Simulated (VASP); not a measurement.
# YAu (P4mm) in VASP: single point with PBEsol

Aim: the single point of YAu with PBEsol.

All numbers are computed with VASP 6.6.1; they aren't measurements. Logs are shortened: lines on timing, memory, paths and dates and some standing lists are left out, and cuts for length are marked.

### Step 1. The cell of the first run

It takes space group P4mm (No. 99, tetragonal). Conventional cell: a = 3.546 Å, b = 3.546 Å, c = 3.546 Å, α = 90.00°, β = 90.00°, γ = 90.00°. Y (site symmetry 4mm) has 8 Au at 3.06 to 3.08 Å and 6 Y at 3.55 Å within 4.0 Å. Au (site symmetry 4mm) has 8 Y at 3.06 to 3.08 Å and 6 Au at 3.55 Å within 4.0 Å.

### Step 2. Single point, PBEsol (atom 1 (Y) moved 0.02 Å along x)

INCAR reads:

```
SYSTEM = YAu
PREC     = Accurate       ! precision mode
ENCUT    = 520            ! plane-wave cutoff, eV
EDIFF    = 1E-6           ! SCF threshold, eV
ISMEAR   = 0              ! smearing method
SIGMA    = 0.05           ! smearing width, eV
LREAL    = .FALSE.        ! projectors in reciprocal space
LASPH    = .TRUE.         ! aspherical terms in the spheres
NELM     = 100            ! most SCF steps
ALGO     = Normal         ! electronic algorithm
ISIF     = 2              ! what is computed and relaxed
LWAVE    = .FALSE.        ! write WAVECAR
LCHARG   = .FALSE.        ! write CHGCAR
GGA      = PS             ! functional
NBANDS   = 18             ! bands
```

KPOINTS reads:

```
Automatic mesh
0
G
  8 8 8
  0 0 0
```

POSCAR reads:

```
YAu
1.0
    3.5464658735      0.0000000000      0.0000000000
    0.0000000000      3.5464658735      0.0000000000
    0.0000000000      0.0000000000      3.5464658735
Y Au
1 1
Direct
    0.0056394170      0.0000000000      0.0000000000
    0.5000000000      0.5000000000      0.5000000000
```

Potentials or basis: VASP PAW PBE potentials, release 64 (Y_sv, Au).

Run with:

```console
$ cat potpaw_PBE.64/Y_sv/POTCAR potpaw_PBE.64/Au/POTCAR > POTCAR
$ mpirun -np 1 vasp_std > vasp.out
```

OUTCAR:

```text
SYSTEM = YAu
   PREC = Accurate
   ENCUT = 520
   EDIFF = 1E-6
   ISMEAR = 0
   LREAL = .FALSE.
   LASPH = .TRUE.
   NELM = 100
   ISIF = 2
   GGA = PS

 ion  position               nearest neighbor table
   1  0.006  0.000  0.000-   2 3.06   2 3.06   2 3.06   2 3.06   2 3.08   2 3.08   2 3.08   2 3.08

   2  0.500  0.500  0.500-   1 3.06   1 3.06   1 3.06   1 3.06   1 3.08   1 3.08   1 3.08   1 3.08

  LATTYP: Found a simple cubic cell.
 ALAT       =     3.5464658735

  Lattice vectors:

 A1 = (   3.5464658735,   0.0000000000,   0.0000000000)
 A2 = (   0.0000000000,   3.5464658735,   0.0000000000)
 A3 = (   0.0000000000,   0.0000000000,   3.5464658735)

Analysis of symmetry for initial positions (statically):
=====================================================================
 Subroutine PRICEL returns:
 Original cell was already a primitive cell.

 Routine SETGRP: Setting up the symmetry group for a
 simple cubic supercell.

 Subroutine GETGRP returns: Found  8 space group operations
 (whereof  8 operations were pure point group operations)
 out of a pool of 48 trial point group operations.

The static configuration has the point symmetry C_4v.

Analysis of symmetry for dynamics (positions and initial velocities):
=====================================================================
 Subroutine PRICEL returns:
 Original cell was already a primitive cell.

 Routine SETGRP: Setting up the symmetry group for a
 simple cubic supercell.

 Subroutine GETGRP returns: Found  8 space group operations
 (whereof  8 operations were pure point group operations)
 out of a pool of 48 trial point group operations.

The dynamic configuration has the point symmetry C_4v.

 Subroutine INISYM returns: Found  8 space group operations
 (whereof  8 operations are pure point group operations),
 and found     1 'primitive' translations

----------------------------------------------------------------------------------------

                                     Primitive cell

  volume of cell :      44.6054

  direct lattice vectors                    reciprocal lattice vectors
     3.546465873  0.000000000  0.000000000     0.281970851  0.000000000  0.000000000
     0.000000000  3.546465873  0.000000000     0.000000000  0.281970851  0.000000000
     0.000000000  0.000000000  3.546465873     0.000000000  0.000000000  0.281970851

  length of vectors
     3.546465873  3.546465873  3.546465873     0.281970851  0.281970851  0.281970851

  position of ions in fractional coordinates (direct lattice)
     0.005639417  0.000000000  0.000000000
     0.500000000  0.500000000  0.500000000

  ion indices of the primitive-cell ions
   primitive index   ion index
                 1           1
                 2           2

----------------------------------------------------------------------------------------

 KPOINTS: Automatic mesh

Automatic generation of k-mesh.
 Grid dimensions read from file:
 generate k-points for:    8    8    8

 Generating k-lattice:

  Cartesian coordinates                     Fractional coordinates (reciprocal lattice)
     0.035246356  0.000000000  0.000000000     0.125000000  0.000000000  0.000000000
     0.000000000  0.035246356  0.000000000     0.000000000  0.125000000  0.000000000
     0.000000000  0.000000000  0.035246356     0.000000000  0.000000000  0.125000000

  Length of vectors
     0.035246356  0.035246356  0.035246356

  Shift w.r.t. Gamma in fractional coordinates (k-lattice)
     0.000000000  0.000000000  0.000000000

 Subroutine IBZKPT returns following result:
 ===========================================

 Found     75 irreducible k-points:

 Following reciprocal coordinates:
            Coordinates               Weight
  0.000000  0.000000  0.000000      1.000000
  0.125000  0.000000  0.000000      2.000000
  0.000000  0.125000  0.000000      4.000000
  0.250000  0.000000  0.000000      2.000000
  0.000000  0.250000  0.000000      4.000000
  0.375000  0.000000  0.000000      2.000000
[... 16 lines left out ...]
  0.375000  0.250000  0.000000      8.000000
  0.000000  0.375000  0.250000      8.000000
 [... further k-points ...]
   k-points           NKPTS =     75   k-points in BZ     NKDIM =     75   number of bands    NBANDS=     18
   number of dos      NEDOS =    301   number of ions     NIONS =      2
   total plane-waves  NPLWV =  21952
   dimension x,y,z NGX =    28 NGY =   28 NGZ =   28
   dimension x,y,z NGXF=    56 NGYF=   56 NGZF=   56
   ions per type =               1   1
   NGX,Y,Z   is equivalent  to a cutoff of  13.13, 13.13, 13.13 a.u.
   NGXF,Y,Z  is equivalent  to a cutoff of  26.25, 26.25, 26.25 a.u.
 SYSTEM =  YAu
   PREC   = accura    normal or accurate (medium, high low for compatibility)
   ISTART =      0    job   : 0-new  1-cont  2-samecut
   ICHARG =      2    charge: 1-file 2-atom 10-const
   ISPIN  =      1    spin polarized calculation?
   LNONCOLLINEAR =      F non collinear calculations
   LSORBIT =      F    spin-orbit coupling
   LASPH  =      T    aspherical Exc in radial PAW
   ENCUT  =  520.0 eV  38.22 Ry    6.18 a.u.   6.59  6.59  6.59*2*pi/ulx,y,z
   NELM   =    100;   NELMIN=  2; NELMDL= -5     # of ELM steps
   EDIFF  = 0.1E-05   stopping-criterion for ELM
   LREAL  =      F    real-space projection
   EDIFFG = 0.1E-04   stopping-criterion for IOM
   NSW    =      0    number of steps for IOM
   IBRION =     -1    ionic relax: 0-MD 1-quasi-New 2-CG
   NFREE  =      0    steps in history (QN), initial steepest desc. (CG)
   ISIF   =      2    stress and relaxation
   ISYM   =      2    0-nonsym 1-usesym 2-fastsym
   POTIM  = 0.5000    time-step for ionic-motion
   TEBEG  =    0.0;   TEEND  =   0.0 temperature during run
   PSTRESS=    0.0 pullay stress
   NELECT =      22.0000    total number of electrons
   NUPDOWN=      -1.0000    fix difference up-down
   EMIN   =  10.00;   EMAX   =-10.00  energy-range for DOS
   EFERMI =   0.00;   METHOD = LEGACY
   ISMEAR =     0;   SIGMA  =   0.05  broadening in eV -4-tet -1-fermi 0-gaus
   EFERMI_NEDOS =   21; number of points for ismear=-14 and -15
   IALGO  =     38    algorithm
   IMIX   =      4    mixing-type and parameters
     AMIX     =   0.40;   BMIX     =  1.00
     AMIX_MAG =   1.60;   BMIX_MAG =  1.00
  volume/ion in A,a.u.               =      22.30       150.51
  Fermi-wavevector in a.u.,A,eV,Ry     =   1.293461  2.444286 22.763103  1.673041
  Thomas-Fermi vector in A             =   2.425105
   LORBIT       =      0    0 simple, 1 ext, 2 COOP (PROOUT), +10 PAW based schemes
   GGA     = PS    functional components
   LHFCALC =     F    Hartree Fock is set to
   AEXX    =    0.0000 exact exchange contribution
   IVDW    =     0    specifies the selected vdW correction
   LEPSILON=     F    determine dielectric tensor
   LRPA    =     F    only Hartree local field effects (RPA)
 non-spin polarized calculation
 Gauss-broadening in eV      SIGMA  =   0.05
  energy-cutoff  :      520.00
  volume of cell :       44.61
 maximum number of plane-waves:      1222
 NGX is ok and might be reduce to    28
   NGX = 13   NGY = 13   NGZ = 13

 number of electron      22.0000003 magnetization

 Free energy of the ion-electron system (eV)
  ---------------------------------------------------
  ext. energy  EPLUGINS =         0.00000000
  ---------------------------------------------------
  free energy    TOTEN  =       -12.48794861 eV

  energy without entropy =      -12.48528584  energy(sigma->0) =      -12.48661723

 E-fermi :   6.4697     XC(G=0): -11.2701

 val. band max:        6.4418594981   @ k =   0.5000   0.2500   0.2500
 cond. band min:       6.4915404540   @ k =   0.3750   0.3750   0.1250
 fundamental gap:      0.0496809558
 Fermi energy:         6.4697308638

 k-point     1 :       0.0000    0.0000    0.0000
  band No.  band energies     occupation
      1     -36.5654      2.00000
      2     -16.4323      2.00000
      3     -16.4323      2.00000
      4     -16.4323      2.00000
      5      -1.3655      2.00000
      6       0.5556      2.00000
[... 10 lines left out ...]
     17      12.0457      0.00000
     18      12.0487      0.00000

 k-point     2 :       0.1250    0.0000    0.0000
  band No.  band energies     occupation
      1     -36.5614      2.00000
      2     -16.4910      2.00000
      3     -16.4287      2.00000
      4     -16.4287      2.00000
      5      -1.1043      2.00000
      6       0.6156      2.00000
[... 10 lines left out ...]
     17      13.3415      0.00000
     18      13.3415      0.00000

 k-point     3 :       0.0000    0.1250    0.0000
  band No.  band energies     occupation
      1     -36.5614      2.00000
      2     -16.4909      2.00000
      3     -16.4288      2.00000
      4     -16.4287      2.00000
      5      -1.1043      2.00000
      6       0.6162      2.00000
[... 10 lines left out ...]
     17      13.3422      0.00000
     18      13.3426      0.00000

 k-point     4 :       0.2500    0.0000    0.0000
  band No.  band energies     occupation
      1     -36.5517      2.00000
      2     -16.6294      2.00000
      3     -16.4202      2.00000
      4     -16.4202      2.00000
      5      -0.3894      2.00000
      6       0.7696      2.00000
[... 375 lines left out ...]
      4     -16.4041      2.00000
      5       0.1869      2.00000
      6       0.9963      2.00000
[... 10 lines left out ...]
     17      13.1174      0.00000
     18      16.2686      0.00000

 k-point    23 :       0.3750    0.2500    0.0000
  band No.  band energies     occupation
      1     -36.5294      2.00000
      2     -16.7303      2.00000
      3     -16.5855      2.00000
      4     -16.3927      2.00000
      5       0.4936      2.00000
      6       0.9917      2.00000
[... 10 lines left out ...]
     17      13.8731      0.00000
     18      16.3533      0.00000

 k-point    24 :       0.0000    0.3750    0.2500
  band No.  band energies     occupation
      1     -36.5294      2.00000
      2     -16.7303      2.00000
      3     -16.5855      2.00000
      4     -16.3927      2.00000
      5       0.4937      2.00000
      6       0.9919      2.00000
[... 10 lines left out ...]
     17      13.8734      0.00000
     18      16.3534      0.00000

 [... further k-points ...]
[... 5 lines left out ...]
  --------------------------------------------------------------------------------------
  -------------------------------------------------------------------------------------
  Total       -0.0630585     -0.0626964     -0.0626964     -0.0000000      0.0000000      0.0000000
  in kB       -2.2649923     -2.2519869     -2.2519869     -0.0000000      0.0000000      0.0000000
  external PRESSURE =      -2.2563220 kB  Pullay stress =       0.0000000 kB

 VOLUME and BASIS-vectors are now :
 -----------------------------------------------------------------------------
  energy-cutoff  :      520.00
  volume of cell :       44.61
      direct lattice vectors                 reciprocal lattice vectors
     3.546465873  0.000000000  0.000000000     0.281970851  0.000000000  0.000000000
     0.000000000  3.546465873  0.000000000     0.000000000  0.281970851  0.000000000
     0.000000000  0.000000000  3.546465873     0.000000000  0.000000000  0.281970851

 POSITION                                       TOTAL-FORCE (eV/Angst)
 -----------------------------------------------------------------------------------
      0.02000      0.00000      0.00000        -0.053732      0.000000      0.000000
      1.77323      1.77323      1.77323         0.053732      0.000000     -0.000000
 -----------------------------------------------------------------------------------
    total drift:                               -0.000001      0.000000      0.000000

  FREE ENERGIE OF THE ION-ELECTRON SYSTEM (eV)
  ---------------------------------------------------
  free  energy   TOTEN  =       -12.4879486131 eV

  energy  without entropy=      -12.4852858417  energy(sigma->0) =      -12.48661723
```

Wall time 28 s (1 thread of Intel Xeon Platinum 8488C (Sapphire Rapids), shared host); peak memory 0.22 GiB.

Results:

| Quantity | Value |
| --- | --- |
| Free energy | -12.4879 eV |
| Pressure | -0.2 GPa |
| Largest force | 0.054 eV/Å |
| Band gap on the k mesh | zero (band 11 reaches 7.22 eV, above the bottom of band 12 at 4.50 eV) |

Forces in eV/Å, atoms in the order of the input:
```
Y   -0.054  0.000  0.000
Au   0.054  0.000  0.000
```

Levels at points of the mesh, in eV from the Fermi level:
| k point | band 8 | band 9 | band 10 | band 11 | band 12 | band 13 | band 14 | band 15 |
| --- | --- | --- | --- | --- | --- | --- | --- | --- |
| (0.00, 0.00, 0.00) | -4.65 | -4.65 | -4.65 | 0.75 | 0.75 | 4.40 | 4.40 | 4.40 |
| (0.50, 0.00, 0.00) | -4.81 | -4.48 | -3.56 | -3.14 | -0.19 | 1.22 | 1.22 | 3.85 |
| (0.00, 0.50, 0.00) | -4.81 | -4.48 | -3.56 | -3.14 | -0.19 | 1.22 | 1.22 | 3.85 |
| (0.50, 0.50, 0.00) | -5.21 | -3.93 | -2.96 | 0.06 | 0.06 | 1.28 | 3.67 | 3.67 |
| (0.00, 0.50, 0.50) | -5.21 | -3.93 | -2.96 | 0.06 | 0.06 | 1.28 | 3.67 | 3.67 |
| (0.50, 0.50, 0.50) | -3.90 | -3.90 | -1.97 | -1.97 | -1.97 | -0.18 | 5.40 | 5.40 |

Caveat: the cell differs from its parent crystal (atom 1 (Y) moved 0.02 Å along x); the PAW data sets were made with another functional, which shifts forces and pressure a little; spin-orbit coupling is left out, which moves the levels of the heavy elements.
